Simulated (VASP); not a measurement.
Calculation: PBE GGA, VASP's PBE PAW potentials (set 64) (plane waves; VASP).

VASP input:

### INCAR
```
SYSTEM  =  HfB2
PREC  =  Accurate; ENCUT  =  520; LREAL  =  F
LASPH  =  T
EDIFF  =  1E-6; NELM  =  100; ALGO  =  Normal
LMAXMIX  =  6
ISMEAR  =  1; SIGMA  =  0.1
GGA  =  PE
IBRION  =  2; NSW  =  40; ISIF  =  2
EDIFFG  =  -0.01
LWAVE  =  F; LCHARG  =  F
```

**KPOINTS**
```
Automatic
0
Gamma
  8 8 7
0 0 0
```

### POSCAR
```
HfB2
1.0
  1.6014000000  -2.7737060000   0.0000000000
  1.6014000000   2.7737060000   0.0000000000
  0.0000000000   0.0000000000   3.5496000000
Hf B
1 2
direct
  0.0284540043   0.0464804281   0.0000000000
  0.3333330000   0.6666670000   0.5000000000
  0.6666670000   0.3333330000   0.5000000000
```

POTCAR, in this order: Hf_pv B (PBE.64 set). Program: vasp_std.

The resulting files:

File OSZICAR:
```
       N       E                     dE             d eps       ncg     rms          rms(c)
DAV:   1     0.260256910488E+02    0.26026E+02   -0.83390E+03  3264   0.126E+03
DAV:   2    -0.268475414025E+02   -0.52873E+02   -0.49549E+02  3936   0.233E+02
DAV:   3    -0.285433430465E+02   -0.16958E+01   -0.16663E+01  4360   0.318E+01
DAV:   4    -0.285577454726E+02   -0.14402E-01   -0.14391E-01  3968   0.317E+00
DAV:   5    -0.285579147354E+02   -0.16926E-03   -0.16922E-03  4300   0.279E-01    0.480E+01
DAV:   6    -0.263244758837E+02    0.22334E+01   -0.53596E+00  4084   0.147E+01    0.355E+01
DAV:   7    -0.262846171958E+02    0.39859E-01   -0.15279E+00  4220   0.822E+00    0.118E+01
DAV:   8    -0.262353340194E+02    0.49283E-01   -0.37020E-01  4004   0.416E+00    0.161E+00
DAV:   9    -0.262316920152E+02    0.36420E-02   -0.27434E-02  3904   0.126E+00    0.274E-01
DAV:  10    -0.262316396162E+02    0.52399E-04   -0.77494E-04  4036   0.241E-01    0.313E-01
DAV:  11    -0.262316408422E+02   -0.12260E-05   -0.10781E-04  4036   0.803E-02    0.140E-01
DAV:  12    -0.262316369282E+02    0.39140E-05   -0.12009E-05  4132   0.285E-02    0.206E-02
DAV:  13    -0.262316370734E+02   -0.14527E-06   -0.45377E-07  2372   0.666E-03
   1 F= -.26231637E+02 E0= -.26231465E+02  d E =-.262316E+02
       N       E                     dE             d eps       ncg     rms          rms(c)
DAV:   1    -0.262487966933E+02   -0.17160E-01   -0.18498E+01  3264   0.415E+01    0.305E+00
DAV:   2    -0.263256906185E+02   -0.76894E-01   -0.85554E-01  4052   0.861E+00    0.125E+00
DAV:   3    -0.263252696337E+02    0.42098E-03   -0.56637E-03  3976   0.771E-01    0.562E-01
DAV:   4    -0.263251377626E+02    0.13187E-03   -0.55676E-04  4172   0.195E-01    0.883E-02
DAV:   5    -0.263251356430E+02    0.21197E-05   -0.47416E-05  4016   0.599E-02    0.249E-02
DAV:   6    -0.263251345969E+02    0.10461E-05   -0.54019E-06  4184   0.217E-02    0.447E-03
DAV:   7    -0.263251345219E+02    0.75018E-07   -0.40736E-07  2420   0.546E-03
   2 F= -.26325135E+02 E0= -.26325004E+02  d E =-.934974E-01
       N       E                     dE             d eps       ncg     rms          rms(c)
DAV:   1    -0.263249545720E+02    0.18002E-03   -0.77131E-01  3272   0.851E+00    0.576E-01
DAV:   2    -0.263279570400E+02   -0.30025E-02   -0.33552E-02  4032   0.172E+00    0.253E-01
DAV:   3    -0.263279397165E+02    0.17324E-04   -0.23621E-04  3944   0.155E-01    0.995E-02
DAV:   4    -0.263279361015E+02    0.36149E-05   -0.17674E-05  4176   0.344E-02    0.164E-02
DAV:   5    -0.263279359586E+02    0.14297E-06   -0.16937E-06  3444   0.122E-02
   3 F= -.26327936E+02 E0= -.26327814E+02  d E =-.962989E-01
       N       E                     dE             d eps       ncg     rms          rms(c)
DAV:   1    -0.263278620917E+02    0.74010E-04   -0.10751E-02  3320   0.101E+00    0.679E-02
DAV:   2    -0.263279041033E+02   -0.42012E-04   -0.46689E-04  4052   0.203E-01    0.298E-02
DAV:   3    -0.263279038918E+02    0.21149E-06   -0.32889E-06  3936   0.183E-02
   4 F= -.26327904E+02 E0= -.26327782E+02  d E =-.962668E-01
       N       E                     dE             d eps       ncg     rms          rms(c)
DAV:   1    -0.263280881419E+02   -0.18404E-03   -0.14402E-02  3396   0.870E-01    0.443E-02
DAV:   2    -0.263280663386E+02    0.21803E-04   -0.19984E-04  4140   0.114E-01    0.242E-02
DAV:   3    -0.263280536341E+02    0.12704E-04   -0.29879E-05  4052   0.377E-02    0.534E-03
DAV:   4    -0.263280539356E+02   -0.30149E-06   -0.32836E-06  3432   0.110E-02
   5 F= -.26328054E+02 E0= -.26327921E+02  d E =-.150044E-03
       N       E                     dE             d eps       ncg     rms          rms(c)
DAV:   1    -0.263280539570E+02   -0.32288E-06   -0.19994E-06  3468   0.104E-02    0.105E-03
DAV:   2    -0.263280539535E+02    0.34991E-08   -0.31678E-08  1948   0.147E-03
   6 F= -.26328054E+02 E0= -.26327921E+02  d E =-.150062E-03
       N       E                     dE             d eps       ncg     rms          rms(c)
DAV:   1    -0.263280609857E+02   -0.70288E-05   -0.80653E-03  3280   0.871E-01    0.590E-02
DAV:   2    -0.263280922214E+02   -0.31236E-04   -0.34992E-04  4028   0.176E-01    0.260E-02
DAV:   3    -0.263280920177E+02    0.20371E-06   -0.24833E-06  3812   0.160E-02
   7 F= -.26328092E+02 E0= -.26327959E+02  d E =-.380643E-04
```

**OUTCAR**
```
------------------------ aborting loop because EDIFF is reached ----------------------------------------
  FORCE on cell =-STRESS in cart. coord.  units (eV):
  Direction    XX          YY          ZZ          XY          YZ          ZX
  --------------------------------------------------------------------------------------
  Total       -2.5795229     -2.5796291     -2.3132250      0.0000374      0.0000000      0.0000000
  in kB     -131.0630612   -131.0684580   -117.5327215      0.0019022      0.0000000      0.0000000
  external PRESSURE =    -126.5547469 kB  Pullay stress =       0.0000000 kB
  volume of cell :       31.53
      direct lattice vectors                 reciprocal lattice vectors
     1.601400000 -2.773706000  0.000000000     0.312226802 -0.180264239  0.000000000
     1.601400000  2.773706000  0.000000000     0.312226802  0.180264239  0.000000000
     0.000000000  0.000000000  3.549600000     0.000000000  0.000000000  0.281721884
 POSITION                                       TOTAL-FORCE (eV/Angst)
 -----------------------------------------------------------------------------------
      0.03978      0.01658      0.00000         0.004049      0.001678      0.000000
      1.64151      0.94129      1.77480        -0.002202     -0.001029      0.000000
      1.64150     -0.90786      1.77480        -0.001846     -0.000650      0.000000
 -----------------------------------------------------------------------------------
    total drift:                                0.000271      0.000061      0.000000
  FREE ENERGIE OF THE ION-ELECTRON SYSTEM (eV)
  ---------------------------------------------------
  free  energy   TOTEN  =       -26.3280920177 eV

  energy  without entropy=      -26.3276937311  energy(sigma->0) =      -26.32795926

 reached required accuracy - stopping structural energy minimisation
```
(Selected blocks of OUTCAR.)

### CONTCAR
```
HfB2
   1.00000000000000
     1.6013999999999999   -2.7737059999999998    0.0000000000000000
     1.6013999999999999    2.7737059999999998    0.0000000000000000
     0.0000000000000000    0.0000000000000000    3.5495999999999999
  Hf              B
     1     2
Direct
     0.0094337704316335    0.0154095338065564    0.0000000000000000
     0.3428442176885879    0.6822051919753457    0.5000000000000000
     0.6761760161797807    0.3488657023180950    0.5000000000000000
```

File OUTCAR:
```
 val. band max:        7.0881926288   @ k =   0.0000   0.1250   0.4286

 cond. band min:       7.4044957854   @ k =   0.1250   0.3750   0.0000


 Fermi energy:         7.3877257882

 k-point     1 :       0.0000    0.0000    0.0000
  band No.  band energies     occupation
      1     -23.6215      2.00000
      2     -23.1862      2.00000
      3     -23.1862      2.00000
      4      -6.2034      2.00000
      5       4.3496      2.00000
      6       4.4208      2.00000
      7       4.4323      2.00000
      8       4.4324      2.00000
      9      10.9409      0.00000
     10      10.9409      0.00000
     11      11.5571      0.00000
     12      11.5572      0.00000

 k-point     2 :       0.1250    0.0000    0.0000
  band No.  band energies     occupation
      1     -23.6064      2.00000
      2     -23.2808      2.00000
      3     -23.2075      2.00000
      4      -5.8889      2.00000
      5       3.5443      2.00000
      6       4.1891      2.00000
      7       4.3902      2.00000
      8       4.6515      2.00000
      9       9.9569      0.00000
     10      10.7367      0.00000
     11      10.7425      0.00000
     12      11.2473      0.00000

 k-point     3 :       0.0000    0.1250    0.0000
  band No.  band energies     occupation
      1     -23.6064      2.00000
      2     -23.2808      2.00000
      3     -23.2075      2.00000
      4      -5.8889      2.00000
      5       3.5442      2.00000
      6       4.1891      2.00000
      7       4.3903      2.00000
      8       4.6515      2.00000
      9       9.9569      0.00000
     10      10.7367      0.00000
     11      10.7425      0.00000
     12      11.2473      0.00000

 k-point     4 :      -0.1250    0.1250    0.0000
  band No.  band energies     occupation
      1     -23.6064      2.00000
      2     -23.2808      2.00000
      3     -23.2075      2.00000
      4      -5.8889      2.00000
      5       3.5443      2.00000
      6       4.1891      2.00000
...
```

Unless said otherwise, spin-orbit coupling is left out, though it shifts the bands of the heavy elements here.

The compound is HfB2 in the AlB2 type structure. In the starting cell atoms are displaced from their ideal sites. This run relaxes the ions in a fixed cell, which is stretched beyond its PBE equilibrium, as the negative pressure shows. HfB2 is a metal: the band edges printed in OUTCAR are only levels on this k-mesh and don't mark a band gap. Symmetry was kept, so distortions that lower it aren't found.
